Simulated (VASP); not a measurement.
# SrPd2 (Fm-3m) in VASP: single point with PBE

Aim: the single point of SrPd2 with PBE.

Program: VASP 6.6.1. These are calculated values, not measurements. Logs are shortened: lines on timing, memory, paths and dates and some standing lists are left out, and cuts for length are marked.

## 1. The cell of the first run

It takes space group Fm-3m (No. 225, cubic). The conventional cell has a = 6.749 Å, b = 6.749 Å, c = 6.749 Å, α = 90.00°, β = 90.00°, γ = 90.00°. Within 3.8 Å of Sr (site symmetry m-3m) lie 8 Pd at 2.92 Å. Pd (site symmetry -43m) has 4 Sr at 2.92 Å and 6 Pd at 3.37 Å within 3.8 Å.

The cell was generated, and may not be a known phase.

## 2. Single point, PBE

File INCAR:

```
ALGO = Normal
EDIFF = 1E-6
ENCUT = 500
GGA = PE
GGA_COMPAT = False
ISIF = 2
ISMEAR = 0
LASPH = True
LCHARG = True
LELF = True
LREAL = False
LVHAR = True
LWAVE = False
NBANDS = 22
NELM = 120
PREC = Accurate
SIGMA = 0.1
```

File KPOINTS:

```
k-points
0
Gamma
  12 12 12
```

File POSCAR:

```
SrPd2
1.0
    0.0000000000      3.3745256151      3.3745256151
    3.3745256151      0.0000000000      3.3745256151
    3.3745256151      3.3745256151      0.0000000000
Sr Pd
1 2
Direct
    0.5000000000      0.5000000000      0.5000000000
    0.2500000000      0.2500000000      0.2500000000
    0.7500000000      0.7500000000      0.7500000000
```

Potentials or basis: VASP PAW PBE potentials, release 64 (Sr_sv, Pd).

Launch:

```console
> cat potpaw_PBE.64/Sr_sv/POTCAR potpaw_PBE.64/Pd/POTCAR > POTCAR
> mpirun -np 1 vasp_std > vasp.out
```

OUTCAR:

```text
EDIFF = 1E-6
   ENCUT = 500
   GGA = PE
   ISIF = 2
   ISMEAR = 0
   LASPH = True
   LREAL = False
   NELM = 120
   PREC = Accurate

 ion  position               nearest neighbor table
   1  0.500  0.500  0.500-   2 2.92   2 2.92   2 2.92   3 2.92   3 2.92   3 2.92   2 2.92   3 2.92

   2  0.250  0.250  0.250-   1 2.92   1 2.92   1 2.92   1 2.92   3 3.37   3 3.37   3 3.37   3 3.37
                             3 3.37   3 3.37
   3  0.750  0.750  0.750-   1 2.92   1 2.92   1 2.92   1 2.92   2 3.37   2 3.37   2 3.37   2 3.37
                             2 3.37   2 3.37

  LATTYP: Found a face centered cubic cell.
 ALAT       =     6.7490512302

  Lattice vectors:

 A1 = (   0.0000000000,   3.3745256151,   3.3745256151)
 A2 = (   3.3745256151,   0.0000000000,   3.3745256151)
 A3 = (   3.3745256151,   3.3745256151,   0.0000000000)

Analysis of symmetry for initial positions (statically):
=====================================================================
 Subroutine PRICEL returns:
 Original cell was already a primitive cell.

 Routine SETGRP: Setting up the symmetry group for a
 face centered cubic supercell.

 Subroutine GETGRP returns: Found 48 space group operations
 (whereof 48 operations were pure point group operations)
 out of a pool of 48 trial point group operations.

The static configuration has the point symmetry O_h .

Analysis of symmetry for dynamics (positions and initial velocities):
=====================================================================
 Subroutine PRICEL returns:
 Original cell was already a primitive cell.

 Routine SETGRP: Setting up the symmetry group for a
 face centered cubic supercell.

 Subroutine GETGRP returns: Found 48 space group operations
 (whereof 48 operations were pure point group operations)
 out of a pool of 48 trial point group operations.

The dynamic configuration has the point symmetry O_h .

 Subroutine INISYM returns: Found 48 space group operations
 (whereof 48 operations are pure point group operations),
 and found     1 'primitive' translations

----------------------------------------------------------------------------------------

                                     Primitive cell

  volume of cell :      76.8543

  direct lattice vectors                    reciprocal lattice vectors
     0.000000000  3.374525615  3.374525615    -0.148168975  0.148168975  0.148168975
     3.374525615  0.000000000  3.374525615     0.148168975 -0.148168975  0.148168975
     3.374525615  3.374525615  0.000000000     0.148168975  0.148168975 -0.148168975

  length of vectors
     4.772299891  4.772299891  4.772299891     0.256636192  0.256636192  0.256636192

  position of ions in fractional coordinates (direct lattice)
     0.500000000  0.500000000  0.500000000
     0.250000000  0.250000000  0.250000000
     0.750000000  0.750000000  0.750000000

  ion indices of the primitive-cell ions
   primitive index   ion index
                 1           1
                 2           2
                 3           3

----------------------------------------------------------------------------------------

 KPOINTS: k-points

Automatic generation of k-mesh.
 Grid dimensions read from file:
 generate k-points for:   12   12   12

 Generating k-lattice:

  Cartesian coordinates                     Fractional coordinates (reciprocal lattice)
    -0.012347415  0.012347415  0.012347415     0.083333333  0.000000000  0.000000000
     0.012347415 -0.012347415  0.012347415     0.000000000  0.083333333  0.000000000
     0.012347415  0.012347415 -0.012347415     0.000000000  0.000000000  0.083333333

  Length of vectors
     0.021386349  0.021386349  0.021386349

  Shift w.r.t. Gamma in fractional coordinates (k-lattice)
     0.000000000  0.000000000  0.000000000

 Subroutine IBZKPT returns following result:
 ===========================================

 Found     72 irreducible k-points:

 Following reciprocal coordinates:
            Coordinates               Weight
  0.000000  0.000000  0.000000      1.000000
  0.083333  0.000000  0.000000      8.000000
  0.166667  0.000000  0.000000      8.000000
  0.250000  0.000000  0.000000      8.000000
  0.333333  0.000000  0.000000      8.000000
  0.416667  0.000000  0.000000      8.000000
[... 16 lines left out ...]
  0.500000  0.166667  0.000000     24.000000
 -0.416667  0.166667  0.000000     24.000000
 [... further k-points ...]
   k-points           NKPTS =     72   k-points in BZ     NKDIM =     72   number of bands    NBANDS=     22
   number of dos      NEDOS =    301   number of ions     NIONS =      3
   total plane-waves  NPLWV =  46656
   dimension x,y,z NGX =    36 NGY =   36 NGZ =   36
   dimension x,y,z NGXF=    72 NGYF=   72 NGZF=   72
   ions per type =               1   2
   NGX,Y,Z   is equivalent  to a cutoff of  12.54, 12.54, 12.54 a.u.
   NGXF,Y,Z  is equivalent  to a cutoff of  25.08, 25.08, 25.08 a.u.
 SYSTEM =  unknown system
   PREC   = accura    normal or accurate (medium, high low for compatibility)
   ISTART =      0    job   : 0-new  1-cont  2-samecut
   ICHARG =      2    charge: 1-file 2-atom 10-const
   ISPIN  =      1    spin polarized calculation?
   LNONCOLLINEAR =      F non collinear calculations
   LSORBIT =      F    spin-orbit coupling
   LASPH  =      T    aspherical Exc in radial PAW
   ENCUT  =  500.0 eV  36.75 Ry    6.06 a.u.   8.70  8.70  8.70*2*pi/ulx,y,z
   NELM   =    120;   NELMIN=  2; NELMDL= -5     # of ELM steps
   EDIFF  = 0.1E-05   stopping-criterion for ELM
   LREAL  =      F    real-space projection
   EDIFFG = 0.1E-04   stopping-criterion for IOM
   NSW    =      0    number of steps for IOM
   IBRION =     -1    ionic relax: 0-MD 1-quasi-New 2-CG
   NFREE  =      0    steps in history (QN), initial steepest desc. (CG)
   ISIF   =      2    stress and relaxation
   ISYM   =      2    0-nonsym 1-usesym 2-fastsym
   POTIM  = 0.5000    time-step for ionic-motion
   TEBEG  =    0.0;   TEEND  =   0.0 temperature during run
   PSTRESS=    0.0 pullay stress
   NELECT =      30.0000    total number of electrons
   NUPDOWN=      -1.0000    fix difference up-down
   EMIN   =  10.00;   EMAX   =-10.00  energy-range for DOS
   EFERMI =   0.00;   METHOD = LEGACY
   ISMEAR =     0;   SIGMA  =   0.10  broadening in eV -4-tet -1-fermi 0-gaus
   EFERMI_NEDOS =   21; number of points for ismear=-14 and -15
   IALGO  =     38    algorithm
   IMIX   =      4    mixing-type and parameters
     AMIX     =   0.40;   BMIX     =  1.00
     AMIX_MAG =   1.60;   BMIX_MAG =  1.00
  volume/ion in A,a.u.               =      25.62       172.88
  Fermi-wavevector in a.u.,A,eV,Ry     =   1.196444  2.260952 19.476457  1.431479
  Thomas-Fermi vector in A             =   2.332385
   LORBIT       =      0    0 simple, 1 ext, 2 COOP (PROOUT), +10 PAW based schemes
   GGA     = PE    functional components
   LHFCALC =     F    Hartree Fock is set to
   AEXX    =    0.0000 exact exchange contribution
   IVDW    =     0    specifies the selected vdW correction
   LEPSILON=     F    determine dielectric tensor
   LRPA    =     F    only Hartree local field effects (RPA)
 non-spin polarized calculation
 Gauss-broadening in eV      SIGMA  =   0.10
  energy-cutoff  :      500.00
  volume of cell :       76.85
 maximum number of plane-waves:      1980
   NGX = 17   NGY = 17   NGZ = 17

 number of electron      29.9999991 magnetization

 Free energy of the ion-electron system (eV)
  ---------------------------------------------------
  ext. energy  EPLUGINS =         0.00000000
  ---------------------------------------------------
  free energy    TOTEN  =       -11.76022467 eV

  energy without entropy =      -11.75297801  energy(sigma->0) =      -11.75660134

 E-fermi :   3.9063     XC(G=0):  -9.8459

 val. band max:        3.8781788119   @ k =   0.4167   0.0833   0.0000
 cond. band min:       3.9303758183   @ k =  -0.2500   0.4167   0.1667
 fundamental gap:      0.0521970063
 Fermi energy:         3.9063013571

 k-point     1 :       0.0000    0.0000    0.0000
  band No.  band energies     occupation
      1     -30.5139      2.00000
      2     -12.6680      2.00000
      3     -12.6680      2.00000
      4     -12.6680      2.00000
      5      -0.2381      2.00000
      6       0.9160      2.00000
[... 14 lines left out ...]
     21      10.1970      0.00000
     22      12.7199      0.00000

 k-point     2 :       0.0833    0.0000    0.0000
  band No.  band energies     occupation
      1     -30.5136      2.00000
      2     -12.6728      2.00000
      3     -12.6682      2.00000
      4     -12.6682      2.00000
      5      -0.1472      2.00000
      6       0.9427      2.00000
[... 14 lines left out ...]
     21      10.5054      0.00000
     22      12.4236      0.00000

 k-point     3 :       0.1667    0.0000    0.0000
  band No.  band energies     occupation
      1     -30.5127      2.00000
      2     -12.6856      2.00000
      3     -12.6684      2.00000
      4     -12.6684      2.00000
      5       0.1158      2.00000
      6       1.0221      2.00000
[... 14 lines left out ...]
     21      10.9963      0.00000
     22      12.3623      0.00000

 k-point     4 :       0.2500    0.0000    0.0000
  band No.  band energies     occupation
      1     -30.5115      2.00000
      2     -12.7028      2.00000
      3     -12.6688      2.00000
      4     -12.6688      2.00000
      5       0.5194      2.00000
      6       1.1513      2.00000
[... 14 lines left out ...]
     21      10.9649      0.00000
     22      11.7011      0.00000

 k-point     5 :       0.3333    0.0000    0.0000
  band No.  band energies     occupation
      1     -30.5103      2.00000
      2     -12.7196      2.00000
      3     -12.6691      2.00000
      4     -12.6691      2.00000
      5       1.0026      2.00000
      6       1.3235      2.00000
[... 14 lines left out ...]
     21      10.5826      0.00000
     22      10.7772      0.00000

 k-point     6 :       0.4167    0.0000    0.0000
  band No.  band energies     occupation
      1     -30.5094      2.00000
      2     -12.7317      2.00000
      3     -12.6694      2.00000
      4     -12.6694      2.00000
      5       1.4514      2.00000
      6       1.5226      2.00000
[... 14 lines left out ...]
     21       9.8435      0.00000
     22      10.6304      0.00000

 k-point     7 :       0.5000    0.0000    0.0000
  band No.  band energies     occupation
      1     -30.5091      2.00000
      2     -12.7361      2.00000
      3     -12.6695      2.00000
      4     -12.6695      2.00000
      5       1.6622      2.00000
      6       1.6622      2.00000
[... 324 lines left out ...]
      6       1.0590      2.00000
[... 14 lines left out ...]
     21      12.0192      0.00000
     22      12.2514      0.00000

 k-point    21 :       0.3333    0.1667    0.0000
  band No.  band energies     occupation
      1     -30.5103      2.00000
      2     -12.7128      2.00000
      3     -12.6739      2.00000
      4     -12.6711      2.00000
      5       0.8650      2.00000
      6       1.1621      2.00000
[... 14 lines left out ...]
     21      10.9329      0.00000
     22      11.9371      0.00000

 k-point    22 :       0.4167    0.1667    0.0000
  band No.  band energies     occupation
      1     -30.5093      2.00000
      2     -12.7231      2.00000
      3     -12.6777      2.00000
      4     -12.6712      2.00000
      5       1.1995      2.00000
      6       1.2978      2.00000
[... 14 lines left out ...]
     21      10.1111      0.00000
     22      11.2412      0.00000

 k-point    23 :       0.5000    0.1667    0.0000
  band No.  band energies     occupation
      1     -30.5087      2.00000
      2     -12.7285      2.00000
      3     -12.6814      2.00000
      4     -12.6709      2.00000
      5       1.3905      2.00000
      6       1.4531      2.00000
[... 14 lines left out ...]
     21       9.8300      0.00000
     22      10.8407      0.00000

 k-point    24 :      -0.4167    0.1667    0.0000
  band No.  band energies     occupation
      1     -30.5086      2.00000
      2     -12.7280      2.00000
      3     -12.6836      2.00000
      4     -12.6703      2.00000
      5       1.2858      2.00000
      6       1.4822      2.00000
[... 14 lines left out ...]
     21       9.9609      0.00000
     22      11.0481      0.00000

 [... further k-points ...]

------------------------ aborting loop because EDIFF is reached ----------------------------------------

  FORCE on cell =-STRESS in cart. coord.  units (eV):
  Direction    XX          YY          ZZ          XY          YZ          ZX
  --------------------------------------------------------------------------------------
  -------------------------------------------------------------------------------------
  Total        0.1467985      0.1467985      0.1467985     -0.0000000      0.0000000      0.0000000
  in kB        3.0602998      3.0602998      3.0602998     -0.0000000      0.0000000      0.0000000
  external PRESSURE =       3.0602998 kB  Pullay stress =       0.0000000 kB

 VOLUME and BASIS-vectors are now :
 -----------------------------------------------------------------------------
  energy-cutoff  :      500.00
  volume of cell :       76.85
      direct lattice vectors                 reciprocal lattice vectors
     0.000000000  3.374525615  3.374525615    -0.148168975  0.148168975  0.148168975
     3.374525615  0.000000000  3.374525615     0.148168975 -0.148168975  0.148168975
     3.374525615  3.374525615  0.000000000     0.148168975  0.148168975 -0.148168975

 POSITION                                       TOTAL-FORCE (eV/Angst)
 -----------------------------------------------------------------------------------
      3.37453      3.37453      3.37453        -0.000000      0.000000      0.000000
      1.68726      1.68726      1.68726        -0.000000     -0.000000     -0.000000
      5.06179      5.06179      5.06179         0.000000      0.000000      0.000000
 -----------------------------------------------------------------------------------
    total drift:                                0.000000      0.000000      0.000000

  FREE ENERGIE OF THE ION-ELECTRON SYSTEM (eV)
  ---------------------------------------------------
  free  energy   TOTEN  =       -11.7602246663 eV

  energy  without entropy=      -11.7529780052  energy(sigma->0) =      -11.75660134
```

Wall time 72 s (1 thread of Intel Xeon 8481C, shared host); peak memory 0.28 GiB.

What came out:

* Free energy: -11.7602 eV
* Pressure: 0.3 GPa
* Band gap on the k mesh: zero (bands 15 and 16 overlap by 1.35 eV)

Levels at points of the mesh, in eV from the Fermi level:
```tsv
k point	band 13	band 14	band 15	band 16	band 17	band 18
(0.00, 0.00, 0.00)	-1.54	-0.89	-0.89	2.28	2.28	2.28
(0.50, 0.00, 0.00)	-1.71	-1.66	-1.66	-0.43	3.39	3.39
(0.50, 0.50, 0.00)	-1.36	-0.92	-0.16	0.87	1.54	3.33
```

The gap in the log of VASP goes by the Fermi energy; the results here count the filled bands.